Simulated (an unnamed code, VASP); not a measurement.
# H24C176N (C(110) slab, H on the bottom face, stepped) in two plane-wave programs

One calculation is typed for both programs; each brings its own data sets. How far apart do they land? The structure shown is the start of the unnamed-code relaxation below; VASP solves that cell, so the two are compared at the walk's first step.

Program: the unnamed code. Level of theory: plane waves, with VASP 6.6.1 beside it; PBE with D3(BJ). Results are calculated unless marked as measured.

## (1) Set-up

The cell holds 201 atoms: 176 C, 1 N and 24 H. Cell: a = 10.089 Å, b = 10.701 Å, c = 19.718 Å, α = 90.0°, β = 90.0°, γ = 90.0°. It derives from C (diamond-structure). As first built, before any earlier steps moved the atoms or strained the cell (in the runner's words): diamond-structure C (a = 3.567 A), (110) slab of 8 atomic planes, 4 x 3 surface cells, H on the broken bonds of the bottom face; the top repeat layer removed from half of the cell (two steps); displaced by a Gaussian of 0.02 A. Vacuum lies along c. Nearest the centre at fractional (0.625, 0.832, 0.555): N177 at 0.00 Å, C158 at 1.53 Å, C172 at 1.54 Å, C171 at 1.56 Å, C174 at 1.60 Å, C175 at 2.45 Å, C159 at 2.50 Å, C100 at 2.51 Å.

## (2) the unnamed code: relaxation, PBE with D3(BJ)

The unnamed code runs on its default PAW (the set named soft_2) files.

The two programs are compared at the cell with which this relaxation starts, whose forces are those of its first step.

input.yaml

```yaml
crystal:
  lattice:
    - [10.089, 0.0, 0.0]
    - [0.0, 10.701, 0.0]
    - [0.0, 0.0, 19.71786]
  atoms:
    - { symbol: C, position: [0.87196, 0.17091, 0.29943] }
    - { symbol: C, position: [0.00066, 0.08152, 0.29845] }
    - { symbol: C, position: [0.99986, 0.00074, 0.3615] }
    - { symbol: C, position: [0.87519, 0.25202, 0.36223] }
    - { symbol: C, position: [0.87451, 0.16757, 0.42609] }
    - { symbol: C, position: [0.99934, 0.0848, 0.42528] }
    - { symbol: C, position: [0.99955, 0.0013, 0.48915] }
    - { symbol: C, position: [0.87454, 0.25068, 0.49062] }
    - { symbol: C, position: [0.87509, 0.16549, 0.55487] }
    - { symbol: C, position: [0.99985, 0.08506, 0.55298] }
    - { symbol: C, position: [0.00284, 0.0012, 0.61623] }
    - { symbol: C, position: [0.87887, 0.24839, 0.62213] }
    - { symbol: C, position: [0.8787, 0.14907, 0.679] }
    - { symbol: C, position: [0.01458, 0.07943, 0.68166] }
    - { symbol: C, position: [0.12383, 0.1692, 0.29813] }
    - { symbol: C, position: [0.25214, 0.08503, 0.29974] }
    - { symbol: C, position: [0.25022, 0.00113, 0.36155] }
    - { symbol: C, position: [0.1247, 0.25326, 0.36122] }
    - { symbol: C, position: [0.12447, 0.16862, 0.42465] }
    - { symbol: C, position: [0.24985, 0.08506, 0.4247] }
    - { symbol: C, position: [0.24989, 0.00196, 0.48777] }
    - { symbol: C, position: [0.12467, 0.25218, 0.48808] }
    - { symbol: C, position: [0.12536, 0.16945, 0.5513] }
    - { symbol: C, position: [0.25004, 0.08723, 0.55051] }
    - { symbol: C, position: [0.25042, 0.00814, 0.61333] }
    - { symbol: C, position: [0.12643, 0.25562, 0.61353] }
    - { symbol: C, position: [0.12307, 0.17922, 0.67952] }
    - { symbol: C, position: [0.25119, 0.1072, 0.6799] }
    - { symbol: C, position: [0.24945, 0.00758, 0.73015] }
    - { symbol: C, position: [0.12121, 0.28892, 0.72846] }
[... 138 lines left out ...]
    - { symbol: C, position: [0.75037, 0.75081, 0.4258] }
    - { symbol: C, position: [0.75006, 0.66667, 0.49053] }
    - { symbol: C, position: [0.6255, 0.91722, 0.49057] }
    - { symbol: "N", position: [0.62502, 0.83214, 0.55484] }
    - { symbol: C, position: [0.74987, 0.74856, 0.55549] }
    - { symbol: C, position: [0.74969, 0.65718, 0.62322] }
    - { symbol: C, position: [0.62138, 0.91507, 0.62203] }
    - { symbol: C, position: [0.62168, 0.81589, 0.67892] }
    - { symbol: C, position: [0.74983, 0.7559, 0.67755] }
    - { symbol: H, position: [0.87351, 0.22262, 0.2541] }
    - { symbol: H, position: [0.00274, 0.02634, 0.2536] }
    - { symbol: H, position: [0.12151, 0.2256, 0.25277] }
    - { symbol: H, position: [0.25425, 0.02697, 0.2527] }
    - { symbol: H, position: [0.87621, 0.55895, 0.25271] }
    - { symbol: H, position: [0.9973, 0.36039, 0.25263] }
    - { symbol: H, position: [0.37429, 0.2256, 0.25217] }
    - { symbol: H, position: [0.50362, 0.0232, 0.25294] }
    - { symbol: H, position: [0.12158, 0.55817, 0.25246] }
    - { symbol: H, position: [0.25027, 0.35799, 0.25522] }
    - { symbol: H, position: [0.87624, 0.89166, 0.25358] }
    - { symbol: H, position: [0.00078, 0.69137, 0.25361] }
    - { symbol: H, position: [0.62397, 0.22529, 0.2525] }
    - { symbol: H, position: [0.74884, 0.02714, 0.2549] }
    - { symbol: H, position: [0.37699, 0.56202, 0.2537] }
    - { symbol: H, position: [0.49927, 0.3574, 0.25477] }
    - { symbol: H, position: [0.12735, 0.89309, 0.25089] }
    - { symbol: H, position: [0.25066, 0.69458, 0.25214] }
    - { symbol: H, position: [0.62267, 0.56018, 0.2534] }
    - { symbol: H, position: [0.74932, 0.35891, 0.25302] }
    - { symbol: H, position: [0.37588, 0.89258, 0.25126] }
    - { symbol: H, position: [0.50048, 0.69209, 0.25327] }
    - { symbol: H, position: [0.62699, 0.8922, 0.25336] }
    - { symbol: H, position: [0.74957, 0.6925, 0.25478] }
kpoints:
  mp_grid: { grid: [1, 1, 1] }
hamiltonian:
  xc: pbe
  dispersion: d3bj
scf:
  occupations: { method: fermi_dirac, width: 0.05 }
output:
  forces: true
  eigenvalues: true
relax:
  f_tol: 0.05
  max_steps: 90
  constraints:
    - { sites: [0, 1, 14, 15, 30, 31, 32, 44, 45, 46, 47, 59, 60, 61, 62, 75, 76, 78, 89, 90, 91, 92, 103, 104, 105, 118, 119, 120, 134, 135, 136, 148, 149, 163, 164, 165, 177, 178, 179, 180, 181, 182, 183, 184, 185, 186, 187, 188, 189, 190, 191, 192, 193, 194, 195, 196, 197, 198, 199, 200], fix: xyz }
```

Started as:

```bash
dft run input.yaml --threads 8 --pin off --max-ram 15872MiB --backend cpu --events-out ev --progress --plain --runs-dir out
```

Numbers of over 12 decimals in the logs are rounded to 6 here.

Log:

```text
Engine: dft, aarch64-unknown-linux-gnu
Pseudopotentials: kind: paw
Pseudopotential: C, paw, valence charge 4, recommended cutoff 420 eV (normal), C.paw
Pseudopotential: N, paw, valence charge 5, recommended cutoff 420 eV (normal), N.paw
Pseudopotential: H, paw, valence charge 1, recommended cutoff 420 eV (normal), H.paw
Functional definition: PBE
  parameter kappa = 0.804
  parameter beta = 0.066725
  exchange = pbe_x(kappa = kappa, mu = beta*pi^2/3)
  correlation = pbe_c(beta = beta)
Crystal: 201 atoms, lattice volume = 2128.787 Å³
Basis set: ecut = 420 eV, 41567 PW (Γ), exchange–correlation on 144×144×270 points (8 copies of the dense FFT grid, shifted against one another)
Bands: 568, of which v1, the nominal top of the filled ones, is band 367 counted from 1 (366 counted from 0)
Symmetry: 1 space group operations
Space group: P1 (ITA 1), of the structure as read, at distance tolerance 1.3e-4 Å
k-points: 1
Non-local potential: C, projectors of the file, l = 0: 2, l = 1: 2, l = 2: 1
Non-local potential: N, projectors of the file, l = 0: 2, l = 1: 2, l = 2: 1
Non-local potential: H, projectors of the file, l = 0: 2, l = 1: 1
PAW form: soft (Blöchl's): semilocal exchange-correlation on the pseudo side does not see the compensation charge
PAW one-centre angular grid: C, 110 points (default); XC on 64 Gauss nodes
PAW one-centre angular grid: N, 110 points (default); XC on 64 Gauss nodes
PAW one-centre angular grid: H, 110 points (default); XC on 64 Gauss nodes
Initial density: superposition of atomic densities (neutral atoms: chi_scale 0, normalization atom), corrected by the library's trained network
Initial wavefunctions: pseudopotential atomic-orbital guess
Functional: x = pbe(κ = 0.804, μ = 0.219515), c = pbe(β = 0.066725)
SCF iter   1: F=—  HF=-44899.098640 eV  |F-HF|=—  |Δ(HF+E_count)|=         —  Δρ=1.19e-2  dr2=1.77e1  ethr=1.77e-3  ⟨swp⟩=7.0  Hψ=2981  notcnv=0  defer=165
preconditioner: auto → LDOS  [metal: Δε(μ)=0.149 eV  Ē_g=15.994 eV  σ=0.050 eV  W_gap=0.49  n_scr=426 (ndim 8)  ℏωp=21.8 eV  f_vac=0.426  D(μ)=17.47/eV (n_scr^D=60)  β→1.0]
SCF iter   2: F=—  HF=-44898.710223 eV  |F-HF|=—  |Δ(HF+E_count)|=   3.88e-1  Δρ=1.59e-2  dr2=1.15e1  ethr=1.77e-3  ⟨swp⟩=4.0  Hψ=993  notcnv=0  defer=191
SCF iter   3: F=—  HF=-44897.357037 eV  |F-HF|=—  |Δ(HF+E_count)|=    1.35e0  Δρ=5.35e-3  dr2=1.24e0  ethr=1.57e-3  ⟨swp⟩=2.0  Hψ=675  notcnv=0  defer=188
SCF iter   4: F=—  HF=-44897.288812 eV  |F-HF|=—  |Δ(HF+E_count)|=   6.82e-2  Δρ=2.98e-3  dr2=3.55e-1  ethr=1.69e-4  ⟨swp⟩=5.0  Hψ=615  notcnv=0  defer=191
SCF iter   5: F=—  HF=-44897.236560 eV  |F-HF|=—  |Δ(HF+E_count)|=   5.23e-2  Δρ=1.91e-3  dr2=1.63e-1  ethr=4.85e-5  ⟨swp⟩=3.0  Hψ=994  notcnv=0  defer=192
SCF iter   6: F=—  HF=-44897.222832 eV  |F-HF|=—  |Δ(HF+E_count)|=   1.37e-2  Δρ=1.19e-3  dr2=4.82e-2  ethr=2.22e-5  ⟨swp⟩=2.0  Hψ=591  notcnv=0  defer=192
SCF iter   7: F=—  HF=-44897.222769 eV  |F-HF|=—  |Δ(HF+E_count)|=   6.28e-5  Δρ=5.85e-4  dr2=8.93e-3  ethr=6.57e-6  ⟨swp⟩=2.0  Hψ=587  notcnv=0  defer=192
SCF iter   8: F=—  HF=-44897.222976 eV  |F-HF|=—  |Δ(HF+E_count)|=   2.07e-4  Δρ=2.58e-4  dr2=2.25e-3  ethr=1.22e-6  ⟨swp⟩=2.0  Hψ=739  notcnv=0  defer=193
SCF iter   9: F=—  HF=-44897.223011 eV  |F-HF|=—  |Δ(HF+E_count)|=   3.50e-5  Δρ=1.27e-4  dr2=5.91e-4  ethr=3.07e-7  ⟨swp⟩=2.0  Hψ=654  notcnv=0  defer=193
SCF iter  10: F=—  HF=-44897.223051 eV  |F-HF|=—  |Δ(HF+E_count)|=   3.95e-5  Δρ=7.11e-5  dr2=1.87e-4  ethr=8.07e-8  ⟨swp⟩=3.0  Hψ=741  notcnv=0  defer=193
SCF iter  11: F=-44897.223041 eV  HF=-44897.223063 eV  |F-HF|=2.19e-5  |Δ(HF+E_count)|=   1.18e-5  Δρ=4.14e-5  dr2=5.77e-5  ethr=8.53e-9  ⟨swp⟩=29.0  Hψ=5215  notcnv=0
SCF 1 converged in 11 iterations: F = -44897.223041 eV  dr2 = 5.77e-5
  greatest PAW one-centre occupation: 0.781 electrons in one spin orbital (limit 2), on the N atom at site 171 (counted from 0), in its partial waves of l = 0
relax step   1: F+E_penalty+E_count = -44897.22304063 eV  Δ(F+E_penalty+E_count) = +0.000e0 eV  max|allowed force component| = 1.621e0 eV/Å  Δτ_max = 0.0000 Å  (11 SCF iters, dr2 threshold 6.25e-5 eV, accepted)
Initial density: handed on by an earlier stage of this run
Initial wavefunctions: those handed on with the density
iter 1 solved again at ethr=1.53e-5 eV; its pass at ethr=3.10e-3 eV (dr2=1.12e-1 eV) is discarded
SCF iter   1: F=—  HF=-44897.327223 eV  |F-HF|=—  |Δ(HF+E_count)|=         —  Δρ=2.05e-3  dr2=1.12e-1  ethr=1.53e-5  ⟨swp⟩=2.0  Hψ=1570  notcnv=0  defer=189
preconditioner: auto → LDOS  [insulator: Δε(μ)=0.389 eV  Ē_g=15.960 eV  σ=0.050 eV  W_gap=0.53  n_scr=426 (ndim 8)  ℏωp=21.8 eV  f_vac=0.429  D(μ)=11.28/eV (n_scr^D=38)  ε∞_Penn≈2.9  β→1.0]
SCF iter   2: F=—  HF=-44897.320944 eV  |F-HF|=—  |Δ(HF+E_count)|=   6.28e-3  Δρ=1.35e-3  dr2=7.46e-2  ethr=1.52e-5  ⟨swp⟩=3.0  Hψ=751  notcnv=0  defer=189
[...]
- { symbol: C, position: [0.878972, 0.815301, 0.680842] }
    - { symbol: C, position: [0.015816, 0.744427, 0.681828] }
    - { symbol: C, position: [0.6245, 0.166570, 0.296890] }
    - { symbol: C, position: [0.74995, 0.081840, 0.298820] }
    - { symbol: C, position: [0.74733, 0.00182, 0.362050] }
    - { symbol: C, position: [0.6245, 0.25176, 0.361570] }
    - { symbol: C, position: [0.624650, 0.167822, 0.426123] }
    - { symbol: C, position: [0.748786, 0.084471, 0.426496] }
    - { symbol: C, position: [0.749568, -0.000524023, 0.491424] }
    - { symbol: C, position: [0.625220, 0.250655, 0.490870] }
    - { symbol: C, position: [0.625018, 0.165714, 0.555538] }
    - { symbol: C, position: [0.749057, 0.081258, 0.556734] }
    - { symbol: C, position: [0.750299, 0.991769, 0.626452] }
    - { symbol: C, position: [0.620982, 0.249093, 0.622585] }
    - { symbol: C, position: [0.621622, 0.152191, 0.680804] }
    - { symbol: C, position: [0.750776, 0.092966, 0.679787] }
    - { symbol: C, position: [0.37227, 0.50115, 0.299010] }
    - { symbol: C, position: [0.498600, 0.416280, 0.299800] }
    - { symbol: C, position: [0.49842, 0.334380, 0.361020] }
    - { symbol: C, position: [0.375351, 0.584448, 0.361790] }
    - { symbol: C, position: [0.375648, 0.501409, 0.425302] }
    - { symbol: C, position: [0.500251, 0.417465, 0.425512] }
    - { symbol: C, position: [0.500477, 0.334586, 0.489448] }
    - { symbol: C, position: [0.375339, 0.585521, 0.488215] }
[...]
- { symbol: C, position: [0.750609, 0.750737, 0.425423] }
    - { symbol: C, position: [0.750173, 0.666252, 0.489955] }
    - { symbol: C, position: [0.625628, 0.915403, 0.489236] }
    - { symbol: N, position: [0.625666, 0.828050, 0.549072] }
    - { symbol: C, position: [0.748849, 0.749222, 0.554140] }
    - { symbol: C, position: [0.748915, 0.659710, 0.623776] }
    - { symbol: C, position: [0.621027, 0.921602, 0.634873] }
    - { symbol: C, position: [0.621496, 0.819506, 0.681416] }
    - { symbol: C, position: [0.751189, 0.757585, 0.678332] }
    - { symbol: H, position: [0.87351, 0.222620, 0.254100] }
    - { symbol: H, position: [0.00274, 0.026340, 0.253600] }
    - { symbol: H, position: [0.12151, 0.225600, 0.25277] }
    - { symbol: H, position: [0.25425, 0.026970, 0.252700] }
    - { symbol: H, position: [0.87621, 0.55895, 0.252710] }
    - { symbol: H, position: [0.9973, 0.360390, 0.252630] }
    - { symbol: H, position: [0.37429, 0.225600, 0.252170] }
    - { symbol: H, position: [0.50362, 0.023200, 0.252940] }
    - { symbol: H, position: [0.121580, 0.558170, 0.252460] }
    - { symbol: H, position: [0.25027, 0.357990, 0.25522] }
    - { symbol: H, position: [0.876240, 0.89166, 0.25358] }
    - { symbol: H, position: [0.00078, 0.691370, 0.253610] }
    - { symbol: H, position: [0.62397, 0.225290, 0.252500] }
    - { symbol: H, position: [0.74884, 0.027140, 0.2549] }
    - { symbol: H, position: [0.376990, 0.562020, 0.2537] }
    - { symbol: H, position: [0.49927, 0.357400, 0.25477] }
    - { symbol: H, position: [0.12735, 0.893090, 0.250890] }
    - { symbol: H, position: [0.25066, 0.69458, 0.25214] }
    - { symbol: H, position: [0.622670, 0.56018, 0.2534] }
    - { symbol: H, position: [0.74932, 0.358910, 0.253020] }
    - { symbol: H, position: [0.37588, 0.892580, 0.251260] }
    - { symbol: H, position: [0.50048, 0.69209, 0.25327] }
    - { symbol: H, position: [0.62699, 0.892200, 0.253360] }
    - { symbol: H, position: [0.74957, 0.692500, 0.254780] }
```

Wall time 5.3 min (8 threads of Arm Neoverse V1, shared host); peak memory 3.2 GiB.

Reading the cycles: dr2 is the Hartree energy of the density residual (eV), the measure of convergence; HF is the Harris–Foulkes estimate of the energy, which meets the free energy F at convergence.

## (3) VASP: single point, PBE with D3(BJ), start cell

The same cell, functional, mesh and smearing now go to VASP, with its own data sets.

Lines of VASP's logs that name or quote its potential files are left out.

INCAR

```
SYSTEM = H24C176N
PREC = Accurate
ENCUT = 520
EDIFF = 1E-06
NELM = 120
ISMEAR = -1
SIGMA = 0.05
LREAL = Auto
ALGO = Normal
GGA = PE
IVDW = 12
NBANDS = 507
LORBIT = 11
LWAVE = .FALSE.
LCHARG = .FALSE.
ISIF = 2
LASPH = .TRUE.
GGA_COMPAT = .FALSE.
```

POSCAR

```
H24C176N
1.0
   10.0890000000      0.0000000000      0.0000000000
    0.0000000000     10.7010000000      0.0000000000
    0.0000000000      0.0000000000     19.7178600000
C N H
176 1 24
Direct
    0.8719595599      0.1709092608      0.2994290455
    0.0006640896      0.0815157462      0.2984502375
[... 35 atom lines left out ...]
    0.8743978591      0.5841510139      0.4905400485
[... 11 atom lines left out ...]
    0.5001585886      0.0843285674      0.4255684948
    0.5004856775      0.0009905616      0.4893076632
[... 2 atom lines left out ...]
    0.5003072653      0.0848331932      0.5529910447
    0.4976509069      0.0010279413      0.6164411351
[... 2 atom lines left out ...]
    0.4881157697      0.0808242220      0.6809917506
[... 21 atom lines left out ...]
    0.8746555655      0.8346322774      0.4261415793
[... 2 atom lines left out ...]
    0.8744573298      0.9175684515      0.4905400485
    0.8749529190      0.8323053920      0.5548320152
    0.9997224700      0.7517708625      0.5530011878
[... 1 atom line left out ...]
    0.8787590445      0.9151574619      0.6219691184
    0.8779363663      0.8159985048      0.6789276321
[... 6 atom lines left out ...]
    0.7491822777      0.0846836744      0.4262277955
    0.7498166320      0.0001308289      0.4907175525
[... 1 atom line left out ...]
    0.6249776985      0.1654892066      0.5547610136
    0.7500049559      0.0818054387      0.5555876753
    0.7501338091      0.9903466966      0.6233282922
[... 2 atom lines left out ...]
    0.7505897512      0.0893000654      0.6774923851
[... 7 atom lines left out ...]
    0.3755178908      0.5854406130      0.4883187121
[... 3 atom lines left out ...]
    0.3735057984      0.5887580600      0.6133779224
[... 12 atom lines left out ...]
    0.2500446030      0.7540136436      0.5506175619
[... 13 atom lines left out ...]
    0.6256814352      0.5837678722      0.4904994761
    0.6250371692      0.4987384357      0.5548320152
[... 2 atom lines left out ...]
    0.6210427198      0.5816091954      0.6220502631
[... 6 atom lines left out ...]
    0.3755773615      0.8344640688      0.4250410542
    0.5008226782      0.7508083357      0.4255279224
    0.5006839132      0.6676105037      0.4893380925
    0.3753989494      0.9186337725      0.4881513511
    0.3747645951      0.8359872909      0.5513377212
    0.5003270889      0.7515559294      0.5530620463
    0.4972247002      0.6677039529      0.6163904197
    0.3738824462      0.9221474629      0.6134083516
    0.3777282189      0.8459957013      0.6794905735
    0.4861334126      0.7463975329      0.6815699067
[... 4 atom lines left out ...]
    0.6237089900      0.9176058312      0.3621589767
    0.6253741699      0.8337818895      0.4260908638
    0.7503716919      0.7508083357      0.4258017858
    0.7500644266      0.6666666667      0.4905299054
    0.6255030231      0.9172226895      0.4905704777
    0.7498661909      0.7485562097      0.5554913160
    0.7496877788      0.6571815718      0.6232217898
    0.6213797205      0.9150733576      0.6220299769
    0.6216770740      0.8158863658      0.6789174890
    0.7498265438      0.7559013176      0.6775481721
    0.6250173456      0.8321371834      0.5548421583
[... 23 atom lines left out ...]
    0.7495688373      0.6924960284      0.2547791697
```

KPOINTS

```
Automatic mesh
0
Gamma
1 1 1
0 0 0
```

The projector-augmented-wave data sets are C, N and H (PBE family, release 64).

Started as:

```bash
export OMP_NUM_THREADS=3
mpirun -np 1 vasp_gam
```

Log:

```text
[banner, memory and clock lines left out]
running    1 mpi-ranks, on    1 nodes
[...]
Offloading initialized ...    1 GPUs detected
[...]
LDA part: xc-table for (Slater+PW92), standard interpolation
 POSCAR, INCAR and KPOINTS ok, starting setup
[...]
entering main loop
       N       E                     dE             d eps       ncg     rms          rms(c)
DAV:   1     0.675553112652E+04    0.67555E+04   -0.40282E+05  1038   0.139E+03
DAV:   2    -0.955806723629E+03   -0.77113E+04   -0.73217E+04  1401   0.344E+02
DAV:   3    -0.169721232445E+04   -0.74141E+03   -0.73088E+03  1300   0.108E+02
DAV:   4    -0.172260374001E+04   -0.25391E+02   -0.25282E+02  1356   0.214E+01
[...]
DAV:  29    -0.165029106753E+04   -0.45291E-05   -0.30429E-07   844   0.628E-04    0.568E-04
DAV:  30    -0.165029107072E+04   -0.31857E-05   -0.25766E-07   844   0.525E-04    0.198E-04
DAV:  31    -0.165029107116E+04   -0.43615E-06   -0.46200E-08   868   0.296E-04
   1 F= -.16801797E+04 E0= -.16801380E+04  d E =-.833967E-01
```

From OUTCAR (step 3):

```text
  FREE ENERGIE OF THE ION-ELECTRON SYSTEM (eV)
  ---------------------------------------------------
  free  energy   TOTEN  =     -1680.1796604980 eV

  energy  without entropy=    -1680.0962638127  energy(sigma->0) =    -1680.13796216
```

This run has no spin polarisation. Its electron count is odd, so without a moment it is a metal by construction.

## (4) Comparison

Known differences besides the potentials themselves: the cutoff is 420 eV in the unnamed code and 520 eV in VASP (PREC = Accurate, projectors in real space). Total energies have different zeros and are not compared.

Forces on 10 of the 201 atoms, those with the largest forces and the largest differences (eV/Å; atoms numbered as in POSCAR):

| atom | unnamed code x, y, z | VASP x, y, z |
| --- | --- | --- |
| C1 | 1.185, -3.829, 0.751 | 1.195, -3.839, 0.735 |
| C2 | -0.519, 3.239, 0.967 | -0.531, 3.244, 0.962 |
| C59 | 0.070, 0.090, 0.048 | 0.121, 0.093, 0.064 |
| C60 | -2.251, 1.333, 0.500 | -2.271, 1.341, 0.500 |
| C75 | -0.024, 0.161, 0.002 | -0.074, 0.161, 0.023 |
| C76 | 1.290, -1.054, -1.941 | 1.299, -1.055, -1.935 |
| C91 | -0.525, 3.389, 1.317 | -0.520, 3.380, 1.308 |
| C150 | -0.848, 2.337, 0.684 | -0.865, 2.332, 0.671 |
| C163 | 0.043, 0.173, 0.011 | 0.088, 0.176, 0.038 |
| C165 | -0.744, 2.441, 1.551 | -0.756, 2.442, 1.529 |

The forces differ by 11 meV/Å r.m.s., which is 2.1 % of the r.m.s. force of 0.515 eV/Å (both taken over all components). Where the cell holds vacuum, a pressure given here is an average over it and none of the material.

## (5) Summary of results

- r.m.s. force difference (single point, PBE with D3(BJ), start cell): 2.1 % of the r.m.s. force

In words: The r.m.s. force difference is 2.1 % of the r.m.s. force (single point, PBE with D3(BJ), start cell), within the 3 % picked in this series as the mark of a large difference. How closely two codes agree says nothing of how well the functional describes the real material.

[Lines on the potential files, build, host, timing and source positions are cut from VASP's logs without a mark.]

[Logs are printed without paths, hosts, clocks, repeated set-up lines and the standing remarks that a program may print on its own settings, such as how far it seeks lower states.]

[Hosts, paths, dates, database ids (printed as entryN), source tags and the programs' standing remarks are cut or masked in the printed files.]

[VASP runs that did not converge can be left out without a line of their own.]
